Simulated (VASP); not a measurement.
A convergence study with VASP on PtAl2 (fluorite): one setting is varied, all else stays as given below, so the limit is that of these other settings.

```xyz
3
Lattice="0.0000 2.9550 2.9550 2.9550 0.0000 2.9550 2.9550 2.9550 0.0000" Properties=species:S:1:pos:R:3 pbc="T T T"
Al     1.4775     1.4775     1.4775
Al     4.4325     4.4325     4.4325
Pt     0.0000     0.0000     0.0000
```

Level of theory: PBE GGA, VASP's PBE PAW potentials (set 64) (plane waves; VASP). The tightest run used: 550 eV cut-off, 18×18×18 Γ-centred mesh, tetrahedra with Blöchl corrections, potentials Al Pt.

Q: The settings run are 3×3×3 mesh; 4×4×4 mesh; 5×5×5 mesh; 6×6×6 mesh; 7×7×7 mesh; 8×8×8 mesh; 9×9×9 mesh; 10×10×10 mesh; 11×11×11 mesh; 12×12×12 mesh; 13×13×13 mesh; 14×14×14 mesh; 15×15×15 mesh; 16×16×16 mesh; 17×17×17 mesh; 18×18×18 mesh. From which on does the stress (every component) stay within 0.1 GPa of the tightest run?

A: From 5×5×5 mesh on: it is off by 0.08 there and by no more than 0.1 in any finer run, while 4×4×4 mesh is off by 0.24.
| setting | E (eV/atom) | pressure (GPa) | irreducible k-points | difference judged (GPa) |
|---|---|---|---|---|
| 3×3×3 mesh | -5.4424 | 2.46 | 4 | 0.16 |
| 4×4×4 mesh | -5.4339 | 2.53 | 8 | 0.24 |
| 5×5×5 mesh | -5.4067 | 2.21 | 10 | 0.08 |
| 6×6×6 mesh | -5.4169 | 2.27 | 16 | 0.02 |
| 7×7×7 mesh | -5.4173 | 2.21 | 20 | 0.09 |
| 8×8×8 mesh | -5.4160 | 2.29 | 29 | 0.00 |
| 9×9×9 mesh | -5.4162 | 2.31 | 35 | 0.01 |
| 10×10×10 mesh | -5.4165 | 2.26 | 47 | 0.03 |
| 11×11×11 mesh | -5.4163 | 2.31 | 56 | 0.01 |
| 12×12×12 mesh | -5.4154 | 2.30 | 72 | 0.00 |
| 13×13×13 mesh | -5.4158 | 2.29 | 84 | 0.00 |
| 14×14×14 mesh | -5.4162 | 2.30 | 104 | 0.00 |
| 15×15×15 mesh | -5.4158 | 2.29 | 120 | 0.00 |
| 16×16×16 mesh | -5.4158 | 2.30 | 145 | 0.01 |
| 17×17×17 mesh | -5.4160 | 2.30 | 165 | 0.00 |
| 18×18×18 mesh | -5.4160 | 2.30 | 195 | 0.00 |

The compound is PtAl2 in the fluorite structure. The cell was not relaxed at this level.
